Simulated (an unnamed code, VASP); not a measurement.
# H18C23S2N2O4F2: VASP beside the unnamed code, part 2 of 2

Aim: how closely do two programs agree when they are given the same cell, functional and k mesh? The cell is taken from a series of runs on this material, whose earlier steps may have relaxed, scaled, displaced or heated it; both programs get it as it stands.

VASP 6.6.1 and the unnamed code.

So far. Step 2 (VASP: single point, RPBE with D3(BJ)): The run ends at a pressure of 2.46 GPa, with forces up to 4.3 eV/Å.

**3. The unnamed code: single point, RPBE with D3(BJ)**

Level of this step: the unnamed code beside VASP: Kohn-Sham DFT, plane waves, RPBE with D3(BJ) (unnamed code).

The unnamed code runs on its default PAW (the set named soft_2) files.

The same cell, functional, mesh and smearing now go to the unnamed code, which takes its cutoff from its data sets.

Contents of input.yaml:

```yaml
crystal:
  lattice:
    - [12.3, 0.0, 0.0]
    - [0.0, 12.78253, 0.0]
    - [0.0, 0.0, 13.20208]
  atoms:
    - { symbol: C, position: [0.0, 0.0, 0.0] }
    - { symbol: C, position: [0.1, 0.05555, 0.0] }
    - { symbol: C, position: [0.1, 0.16666, 0.0] }
    - { symbol: C, position: [0.0, 0.22222, 0.0] }
    - { symbol: C, position: [0.0, 0.33333, 0.0] }
    - { symbol: C, position: [0.1, 0.38889, 0.0] }
    - { symbol: C, position: [0.1, 0.5, 0.0] }
    - { symbol: C, position: [0.0, 0.55556, 0.0] }
    - { symbol: C, position: [0.0, 0.66667, 0.0] }
    - { symbol: C, position: [0.1, 0.72222, 0.0] }
    - { symbol: C, position: [0.1, 0.83333, 0.0] }
    - { symbol: C, position: [0.0, 0.88889, 0.0] }
    - { symbol: C, position: [0.2, 0.0, 0.0] }
    - { symbol: C, position: [0.3, 0.05555, 0.0] }
    - { symbol: C, position: [0.3, 0.16666, 0.0] }
    - { symbol: C, position: [0.2, 0.22222, 0.0] }
    - { symbol: C, position: [0.2, 0.33333, 0.0] }
    - { symbol: C, position: [0.3, 0.38889, 0.0] }
    - { symbol: C, position: [0.3, 0.5, 0.0] }
    - { symbol: C, position: [0.2, 0.55556, 0.0] }
    - { symbol: C, position: [0.2, 0.66667, 0.0] }
    - { symbol: C, position: [0.3, 0.72222, 0.0] }
    - { symbol: C, position: [0.3, 0.83333, 0.0] }
    - { symbol: C, position: [0.2, 0.88889, 0.0] }
    - { symbol: C, position: [0.4, 0.0, 0.0] }
    - { symbol: C, position: [0.5, 0.05555, 0.0] }
    - { symbol: C, position: [0.5, 0.16666, 0.0] }
    - { symbol: C, position: [0.4, 0.22222, 0.0] }
    - { symbol: C, position: [0.4, 0.33333, 0.0] }
    - { symbol: C, position: [0.5, 0.38889, 0.0] }
    - { symbol: C, position: [0.5, 0.5, 0.0] }
    - { symbol: C, position: [0.4, 0.55556, 0.0] }
    - { symbol: C, position: [0.4, 0.66667, 0.0] }
    - { symbol: C, position: [0.5, 0.72222, 0.0] }
    - { symbol: C, position: [0.5, 0.83333, 0.0] }
    - { symbol: C, position: [0.4, 0.88889, 0.0] }
    - { symbol: C, position: [0.6, 0.0, 0.0] }
    - { symbol: C, position: [0.7, 0.05555, 0.0] }
    - { symbol: C, position: [0.7, 0.16666, 0.0] }
    - { symbol: C, position: [0.6, 0.22222, 0.0] }
    - { symbol: C, position: [0.6, 0.33333, 0.0] }
    - { symbol: C, position: [0.7, 0.38889, 0.0] }
    - { symbol: C, position: [0.7, 0.5, 0.0] }
    - { symbol: C, position: [0.6, 0.55556, 0.0] }
    - { symbol: C, position: [0.6, 0.66667, 0.0] }
    - { symbol: C, position: [0.7, 0.72222, 0.0] }
    - { symbol: C, position: [0.7, 0.83333, 0.0] }
    - { symbol: C, position: [0.6, 0.88889, 0.0] }
    - { symbol: C, position: [0.8, 0.0, 0.0] }
    - { symbol: C, position: [0.9, 0.05555, 0.0] }
    - { symbol: C, position: [0.9, 0.16666, 0.0] }
    - { symbol: C, position: [0.8, 0.22222, 0.0] }
    - { symbol: C, position: [0.8, 0.33333, 0.0] }
    - { symbol: C, position: [0.9, 0.38889, 0.0] }
    - { symbol: C, position: [0.9, 0.5, 0.0] }
    - { symbol: C, position: [0.8, 0.55556, 0.0] }
    - { symbol: C, position: [0.8, 0.66667, 0.0] }
    - { symbol: C, position: [0.9, 0.72222, 0.0] }
    - { symbol: C, position: [0.9, 0.83333, 0.0] }
    - { symbol: C, position: [0.8, 0.88889, 0.0] }
    - { symbol: C, position: [0.56796, 0.89923, 0.24618] }
    - { symbol: C, position: [0.6718, 0.85452, 0.29128] }
    - { symbol: C, position: [0.64123, 0.74559, 0.33576] }
    - { symbol: "N", position: [0.74168, 0.68432, 0.37342] }
    - { symbol: C, position: [0.79039, 0.74159, 0.46026] }
    - { symbol: C, position: [0.69909, 0.58206, 0.41319] }
    - { symbol: C, position: [0.75203, 0.49612, 0.34904] }
    - { symbol: C, position: [0.85061, 0.54371, 0.30402] }
    - { symbol: C, position: [0.81977, 0.65783, 0.29236] }
    - { symbol: H, position: [0.51885, 0.93066, 0.30991] }
    - { symbol: H, position: [0.51902, 0.84078, 0.20064] }
    - { symbol: H, position: [0.59039, 0.96753, 0.20259] }
    - { symbol: H, position: [0.73651, 0.84467, 0.2391] }
    - { symbol: H, position: [0.70228, 0.90904, 0.34609] }
    - { symbol: H, position: [0.60386, 0.70402, 0.27264] }
    - { symbol: H, position: [0.57442, 0.74312, 0.39383] }
    - { symbol: H, position: [0.7298, 0.74744, 0.5227] }
    - { symbol: H, position: [0.8126, 0.82418, 0.43549] }
    - { symbol: H, position: [0.85554, 0.69788, 0.48875] }
    - { symbol: H, position: [0.72564, 0.57712, 0.49375] }
    - { symbol: H, position: [0.61409, 0.58157, 0.40354] }
    - { symbol: H, position: [0.70376, 0.48001, 0.27914] }
    - { symbol: H, position: [0.77516, 0.4231, 0.38477] }
    - { symbol: H, position: [0.87895, 0.51498, 0.2285] }
    - { symbol: H, position: [0.92058, 0.54044, 0.35857] }
    - { symbol: H, position: [0.8936, 0.70536, 0.30443] }
    - { symbol: H, position: [0.7832, 0.67423, 0.21665] }
    - { symbol: C, position: [0.44543, 0.25886, 0.71899] }
    - { symbol: C, position: [0.40466, 0.24158, 0.60653] }
    - { symbol: C, position: [0.50282, 0.22053, 0.54318] }
    - { symbol: "N", position: [0.47492, 0.19754, 0.43509] }
    - { symbol: C, position: [0.41444, 0.09516, 0.43316] }
    - { symbol: C, position: [0.41759, 0.28326, 0.38007] }
    - { symbol: C, position: [0.45784, 0.27965, 0.2727] }
    - { symbol: C, position: [0.54509, 0.1995, 0.26967] }
    - { symbol: C, position: [0.57956, 0.18686, 0.37768] }
    - { symbol: H, position: [0.48822, 0.18968, 0.7558] }
    - { symbol: H, position: [0.49729, 0.32389, 0.7194] }
    - { symbol: H, position: [0.37802, 0.27448, 0.76404] }
    - { symbol: H, position: [0.37182, 0.31259, 0.58166] }
    - { symbol: H, position: [0.34288, 0.17506, 0.6003] }
    - { symbol: H, position: [0.54652, 0.15814, 0.57611] }
    - { symbol: H, position: [0.55326, 0.28739, 0.54402] }
    - { symbol: H, position: [0.41084, 0.07212, 0.35329] }
    - { symbol: H, position: [0.32513, 0.10813, 0.45745] }
    - { symbol: H, position: [0.45985, 0.03713, 0.47567] }
    - { symbol: H, position: [0.32806, 0.26331, 0.38113] }
    - { symbol: H, position: [0.4273, 0.36013, 0.41474] }
    - { symbol: H, position: [0.49683, 0.35515, 0.25619] }
    - { symbol: H, position: [0.38853, 0.27792, 0.21977] }
    - { symbol: H, position: [0.50579, 0.12966, 0.23938] }
    - { symbol: H, position: [0.60927, 0.21722, 0.2127] }
    - { symbol: H, position: [0.60268, 0.10572, 0.39551] }
    - { symbol: H, position: [0.6375, 0.24605, 0.40123] }
    - { symbol: C, position: [0.72944, 0.32497, 0.71418] }
    - { symbol: C, position: [0.79064, 0.24415, 0.65314] }
    - { symbol: C, position: [0.87003, 0.19325, 0.72797] }
    - { symbol: "N", position: [0.944, 0.12162, 0.67233] }
    - { symbol: C, position: [0.88175, 0.03126, 0.61951] }
    - { symbol: C, position: [0.012, 0.18184, 0.60048] }
    - { symbol: C, position: [0.12183, 0.14088, 0.61408] }
    - { symbol: C, position: [0.1319, 0.11433, 0.72618] }
    - { symbol: C, position: [0.01999, 0.07293, 0.74952] }
    - { symbol: H, position: [0.78438, 0.37914, 0.75676] }
    - { symbol: H, position: [0.67901, 0.28739, 0.77162] }
    - { symbol: H, position: [0.67312, 0.37354, 0.66325] }
    - { symbol: H, position: [0.73622, 0.1842, 0.61919] }
    - { symbol: H, position: [0.82331, 0.27465, 0.58203] }
    - { symbol: H, position: [0.92091, 0.2466, 0.76812] }
    - { symbol: H, position: [0.82296, 0.14333, 0.78445] }
    - { symbol: H, position: [0.82439, 0.99288, 0.67913] }
    - { symbol: H, position: [0.83258, 0.05811, 0.56339] }
    - { symbol: H, position: [0.93801, 0.98051, 0.58681] }
    - { symbol: H, position: [0.98298, 0.17514, 0.5213] }
    - { symbol: H, position: [0.00939, 0.26611, 0.62193] }
    - { symbol: H, position: [0.13526, 0.07664, 0.56597] }
    - { symbol: H, position: [0.18379, 0.19283, 0.58642] }
    - { symbol: H, position: [0.14725, 0.18628, 0.76439] }
    - { symbol: H, position: [0.19254, 0.05127, 0.74678] }
    - { symbol: H, position: [0.02166, 0.98842, 0.74007] }
    - { symbol: H, position: [0.99403, 0.09419, 0.82507] }
    - { symbol: C, position: [0.15108, 0.94106, 0.29325] }
    - { symbol: C, position: [0.182, 0.82635, 0.28772] }
    - { symbol: C, position: [0.13543, 0.7598, 0.37392] }
    - { symbol: "N", position: [0.18236, 0.65175, 0.38362] }
    - { symbol: C, position: [0.13609, 0.59467, 0.47418] }
    - { symbol: C, position: [0.16639, 0.5845, 0.2929] }
    - { symbol: C, position: [0.28135, 0.53783, 0.27618] }
    - { symbol: C, position: [0.35511, 0.62564, 0.29983] }
    - { symbol: C, position: [0.30645, 0.65965, 0.39739] }
    - { symbol: H, position: [0.18817, 0.9796, 0.22836] }
    - { symbol: H, position: [0.17645, 0.98053, 0.36783] }
    - { symbol: H, position: [0.06186, 0.94948, 0.28582] }
    - { symbol: H, position: [0.26635, 0.81872, 0.27465] }
    - { symbol: H, position: [0.14883, 0.79455, 0.22165] }
    - { symbol: H, position: [0.05359, 0.7429, 0.35662] }
    - { symbol: H, position: [0.14546, 0.80089, 0.44633] }
    - { symbol: H, position: [0.16513, 0.6406, 0.53773] }
    - { symbol: H, position: [0.1751, 0.52009, 0.48212] }
    - { symbol: H, position: [0.05342, 0.60085, 0.47206] }
    - { symbol: H, position: [0.13218, 0.63541, 0.2322] }
    - { symbol: H, position: [0.10538, 0.5199, 0.29919] }
    - { symbol: H, position: [0.28663, 0.50508, 0.20186] }
    - { symbol: H, position: [0.2963, 0.47258, 0.33218] }
    - { symbol: H, position: [0.35444, 0.68161, 0.23614] }
    - { symbol: H, position: [0.43876, 0.5999, 0.3151] }
    - { symbol: H, position: [0.3325, 0.73757, 0.41341] }
    - { symbol: H, position: [0.32888, 0.60883, 0.45864] }
    - { symbol: "N", position: [0.98442, 0.15735, 0.25188] }
    - { symbol: S, position: [0.0573, 0.24857, 0.29269] }
    - { symbol: O, position: [0.05074, 0.28316, 0.39771] }
    - { symbol: O, position: [0.16919, 0.24537, 0.25522] }
    - { symbol: F, position: [0.0081, 0.34836, 0.23877] }
    - { symbol: S, position: [0.86447, 0.17732, 0.27149] }
    - { symbol: O, position: [0.81738, 0.27356, 0.23682] }
    - { symbol: O, position: [0.83821, 0.15198, 0.37441] }
    - { symbol: F, position: [0.80704, 0.08384, 0.21173] }
    - { symbol: "N", position: [0.4869, 0.54652, 0.7264] }
    - { symbol: S, position: [0.36598, 0.55061, 0.69498] }
    - { symbol: O, position: [0.33, 0.50228, 0.6034] }
    - { symbol: O, position: [0.29165, 0.54137, 0.77917] }
    - { symbol: F, position: [0.36481, 0.67164, 0.67052] }
    - { symbol: S, position: [0.55187, 0.5676, 0.62783] }
    - { symbol: O, position: [0.54944, 0.67554, 0.58766] }
    - { symbol: O, position: [0.54156, 0.48626, 0.54992] }
    - { symbol: F, position: [0.67612, 0.55062, 0.66565] }
    - { symbol: "N", position: [0.05363, 0.62216, 0.73227] }
    - { symbol: S, position: [0.96547, 0.5371, 0.69739] }
    - { symbol: O, position: [0.9358, 0.54396, 0.59111] }
    - { symbol: O, position: [0.97357, 0.43162, 0.73294] }
    - { symbol: F, position: [0.85545, 0.56962, 0.75228] }
    - { symbol: S, position: [0.01836, 0.73925, 0.7002] }
    - { symbol: O, position: [0.91453, 0.7729, 0.74716] }
    - { symbol: O, position: [0.03641, 0.76935, 0.59547] }
    - { symbol: F, position: [0.11022, 0.80931, 0.75521] }
    - { symbol: "N", position: [0.52526, 0.85934, 0.73668] }
    - { symbol: S, position: [0.41877, 0.90413, 0.69211] }
    - { symbol: O, position: [0.39843, 0.01002, 0.72677] }
    - { symbol: O, position: [0.39437, 0.88659, 0.58391] }
    - { symbol: F, position: [0.32518, 0.84077, 0.74519] }
    - { symbol: S, position: [0.62424, 0.92935, 0.69866] }
    - { symbol: O, position: [0.63943, 0.03088, 0.74807] }
    - { symbol: O, position: [0.64812, 0.91952, 0.59282] }
    - { symbol: F, position: [0.72624, 0.86672, 0.74591] }
kpoints:
  mp_grid: { grid: [1, 1, 1] }
hamiltonian:
  xc: rpbe
  dispersion: d3bj
scf:
  occupations: { method: fermi_dirac, width: 0.025 }
output:
  forces: true
```

Launch:

```console
dft run input.yaml --threads 4 --pin off --max-ram 8192MiB --backend cpu --events-out ev --progress --plain --runs-dir out
```

Numbers of over 12 decimals in the logs are rounded to 6 here.

The log of the run:

```text
Engine: dft, aarch64-unknown-linux-gnu
Pseudopotentials: kind: paw
Pseudopotential: C, paw, valence charge 4, recommended cutoff 420 eV (normal), C.paw
Pseudopotential: N, paw, valence charge 5, recommended cutoff 420 eV (normal), N.paw
Pseudopotential: H, paw, valence charge 1, recommended cutoff 420 eV (normal), H.paw
Pseudopotential: S, paw, valence charge 6, recommended cutoff 420 eV (normal), S.paw
Pseudopotential: O, paw, valence charge 6, recommended cutoff 420 eV (normal), O.paw
Pseudopotential: F, paw, valence charge 7, recommended cutoff 420 eV (normal), F.paw
Functional definition: RPBE
  parameter kappa = 0.804
  parameter beta = 0.066725
  exchange = rpbe_x(kappa = kappa, mu = beta*pi^2/3)
  correlation = pbe_c(beta = beta)
Crystal: 204 atoms, lattice volume = 2075.699 Å³
Basis set: ecut = 420 eV, 40531 PW (Γ), exchange–correlation on 180×180×180 points (8 copies of the dense FFT grid, shifted against one another)
Bands: 544, of which v1, the nominal top of the filled ones, is band 340 counted from 1 (339 counted from 0)
Symmetry: 1 space group operations
Space group: P1 (ITA 1), of the structure as read, at distance tolerance 1.3e-4 Å
k-points: 1
Non-local potential: C, projectors of the file, l = 0: 2, l = 1: 2, l = 2: 1
Non-local potential: N, projectors of the file, l = 0: 2, l = 1: 2, l = 2: 1
Non-local potential: H, projectors of the file, l = 0: 2, l = 1: 1
Non-local potential: S, projectors of the file, l = 0: 2, l = 1: 2, l = 2: 2
Non-local potential: O, projectors of the file, l = 0: 2, l = 1: 2, l = 2: 1
Non-local potential: F, projectors of the file, l = 0: 2, l = 1: 2, l = 2: 1
PAW form: soft (Blöchl's): semilocal exchange-correlation on the pseudo side does not see the compensation charge
PAW frozen core: C, regenerated for the run's functional, and the local potential with it (the file was generated under x = pbe(κ = 0.804, μ = 0.219515), c = pbe(β = 0.066725))
PAW frozen core: N, regenerated for the run's functional, and the local potential with it (the file was generated under x = pbe(κ = 0.804, μ = 0.219515), c = pbe(β = 0.066725))
PAW frozen core: S, regenerated for the run's functional, and the local potential with it (the file was generated under x = pbe(κ = 0.804, μ = 0.219515), c = pbe(β = 0.066725))
PAW frozen core: O, regenerated for the run's functional, and the local potential with it (the file was generated under x = pbe(κ = 0.804, μ = 0.219515), c = pbe(β = 0.066725))
PAW frozen core: F, regenerated for the run's functional, and the local potential with it (the file was generated under x = pbe(κ = 0.804, μ = 0.219515), c = pbe(β = 0.066725))
PAW one-centre angular grid: C, 110 points (default); XC on 64 Gauss nodes
PAW one-centre angular grid: N, 110 points (default); XC on 64 Gauss nodes
PAW one-centre angular grid: H, 110 points (default); XC on 64 Gauss nodes
PAW one-centre angular grid: S, 110 points (default); XC on 64 Gauss nodes
PAW one-centre angular grid: O, 110 points (default); XC on 64 Gauss nodes
PAW one-centre angular grid: F, 110 points (default); XC on 64 Gauss nodes
Initial density: superposition of atomic densities (neutral atoms: chi_scale 0, normalization atom), corrected by the library's trained network
Initial wavefunctions: pseudopotential atomic-orbital guess
Functional: x = rpbe, c = pbe(β = 0.066725)
SCF iter   1: F=—  HF=-50317.715948 eV  |F-HF|=—  |Δ(HF+E_count)|=         —  Δρ=5.95e-3  dr2=8.91e-1  ethr=1.77e-3  ⟨swp⟩=7.0  Hψ=2625  notcnv=0  defer=79
preconditioner: auto → Resta (q_TF=auto, 2.265 Å⁻¹)  ε∞=2.7  [insulator: Δε(μ)=2.031 eV  Ē_g=15.941 eV  σ=0.025 eV  W_gap=1.00  n_scr=408 (ndim 8)  ℏωp=21.0 eV  f_vac=0.210  D(μ)=0.00/eV (n_scr^D=0)  ε∞_Penn≈2.7]
SCF iter   2: F=—  HF=-50317.497173 eV  |F-HF|=—  |Δ(HF+E_count)|=   2.19e-1  Δρ=2.98e-3  dr2=2.54e-1  ethr=1.31e-4  ⟨swp⟩=2.0  Hψ=763  notcnv=0  defer=195
SCF iter   3: F=—  HF=-50317.483648 eV  |F-HF|=—  |Δ(HF+E_count)|=   1.35e-2  Δρ=1.57e-3  dr2=6.86e-2  ethr=3.73e-5  ⟨swp⟩=2.0  Hψ=692  notcnv=0  defer=45
automatic band count: iteration 3 solves 394 bands in place of 544: the levels show a gap, and the empty bands left out lie too high to hold charge; the band table lists the bands solved (type scf.n_extra_bands for more)
SCF iter   4: F=—  HF=-50317.466533 eV  |F-HF|=—  |Δ(HF+E_count)|=   1.71e-2  Δρ=5.78e-4  dr2=9.30e-3  ethr=1.01e-5  ⟨swp⟩=2.0  Hψ=787  notcnv=0  defer=45
SCF iter   5: F=—  HF=-50317.464379 eV  |F-HF|=—  |Δ(HF+E_count)|=   2.15e-3  Δρ=2.74e-4  dr2=1.89e-3  ethr=1.37e-6  ⟨swp⟩=2.0  Hψ=683  notcnv=0  defer=45
SCF iter   6: F=—  HF=-50317.464091 eV  |F-HF|=—  |Δ(HF+E_count)|=   2.89e-4  Δρ=1.58e-4  dr2=4.98e-4  ethr=2.77e-7  ⟨swp⟩=2.0  Hψ=680  notcnv=0  defer=45
[...]
atom  40  C      0.00029367     0.00910483    -0.02747063
  atom  41  C      0.00624520    -0.01565645     0.00640142
  atom  42  C      0.04403989    -0.00642627     0.00362819
  atom  43  C      0.00313210    -0.02614362     0.00814878
  atom  44  C     -0.00602789     0.01706750     0.00355678
  atom  45  C     -0.00251291    -0.03175713     0.00824197
  atom  46  C      0.00114967     0.04209033     0.00278843
  atom  47  C     -0.04102152     0.02045896     0.00631843
  atom  48  C      0.01217973     0.02582999    -0.09410013
  atom  49  C     -0.02988479    -0.04608064    -0.08180102
  atom  50  C     -0.01214092     0.00994659    -0.02845015
  atom  51  C     -0.02429675    -0.00933120    -0.01059798
  atom  52  C     -0.02339182     0.04480896    -0.04818056
  atom  53  C      0.02037007    -0.01310064    -0.04085995
  atom  54  C     -0.01191310    -0.00666507    -0.01778640
  atom  55  C      0.00782200    -0.04958373     0.01802048
  atom  56  C      0.01078280     0.01185238     0.02118691
  atom  57  C      0.02232748    -0.02174441    -0.00071705
  atom  58  C      0.00825763     0.03848934     0.01991630
  atom  59  C     -0.01407835    -0.02981795     0.02366770
  atom  60  C      0.01109726     0.03221761     0.00600994
  atom  61  C     -0.53956277    -0.00907759     0.27643774
  atom  62  C     -1.39152635    -1.24795860     1.07024338
  atom  63  C      0.18418727     0.81675088    -0.24005225
[...]
atom 197  S     -2.51237873     1.98723758    -2.41882106
  atom 198  O     -0.03356472     0.48189011     0.08485662
  atom 199  O      0.73997418    -0.13867939     0.86212202
  atom 200  F      0.10605469    -0.64471309     0.99221483
  atom 201  S      1.47561773     0.51148101     1.43483353
  atom 202  O     -0.64750229    -0.43362405    -0.52544956
  atom 203  O     -0.32002879     0.40297033    -1.48693061
  atom 204  F     -0.60665589    -0.65177533     0.52987020
  max |Σ_I F_I| component: 8.00e-5 eV/Å
```

The job ended after 32 s (4 threads of Arm Neoverse V2, shared host; peak memory 3.1 GiB).

Reading the cycles: dr2 is the Hartree energy of the density residual (eV), the measure of convergence; HF is the Harris–Foulkes estimate of the energy, which meets the free energy F at convergence.

**4. Side by side**

Known differences besides the potentials themselves: the cutoff is 420 eV in the unnamed code and 520 eV in VASP (PREC = Accurate, projectors in real space); the unnamed code makes its cores anew for this functional, VASP keeps those of its PBE data sets. Total energies have different zeros and are not compared.

Compared:

| quantity | unnamed code | VASP | difference |
| --- | --- | --- | --- |
| gap on the k mesh (eV) | 2.035 | 2.034 | +0.001 |

Forces on 10 of the 204 atoms, those with the largest forces and the largest differences (eV/Å; atoms numbered as in POSCAR):

| atom | unnamed code x, y, z | VASP x, y, z |
| --- | --- | --- |
| C80 | -0.678, 0.136, 4.199 | -0.674, 0.140, 4.182 |
| C88 | 3.006, 1.665, 0.436 | 2.976, 1.645, 0.431 |
| S173 | 3.070, 1.620, 0.890 | 3.194, 1.486, 1.009 |
| S174 | -3.315, 0.320, 2.163 | -3.236, 0.552, 2.393 |
| S175 | -3.583, 1.057, 1.983 | -3.659, 0.777, 1.939 |
| S176 | 2.331, 1.010, -3.555 | 2.117, 0.980, -3.646 |
| S179 | -2.512, 1.987, -2.419 | -2.358, 2.183, -2.478 |
| O185 | 0.013, -0.899, -1.453 | 0.145, -0.702, -1.093 |
| O190 | 1.847, -0.704, 0.961 | 1.811, -0.317, 0.837 |
| O196 | -0.320, 0.403, -1.487 | -0.392, 0.423, -1.105 |

The forces differ by 64 meV/Å r.m.s., which is 7.8 % of the r.m.s. force of 0.819 eV/Å (both taken over all components). A gap on the mesh is an upper bound, since the band edges may lie between its points.

**5. Results**

```
r.m.s. force difference (single point, RPBE with D3(BJ)) : 7.8 % of the r.m.s. force
```

What this shows: The r.m.s. force difference is 7.8 % of the r.m.s. force (single point, RPBE with D3(BJ)), beyond the 3 % picked in this series as the mark of a large difference. What causes the difference of the single point, RPBE with D3(BJ) pair stays open here. How closely two codes agree says nothing of how well the functional describes the real material.

[Lines on the potential files, build, host, timing and source positions are cut from VASP's logs without a mark.]

[Logs are printed without paths, hosts, clocks, repeated set-up lines and the standing remarks that a program may print on its own settings, such as how far it seeks lower states.]

[Hosts, paths, dates, database ids (printed as entryN), source tags and the programs' standing remarks are cut or masked in the printed files.]

[VASP runs that did not converge can be left out without a line of their own.]
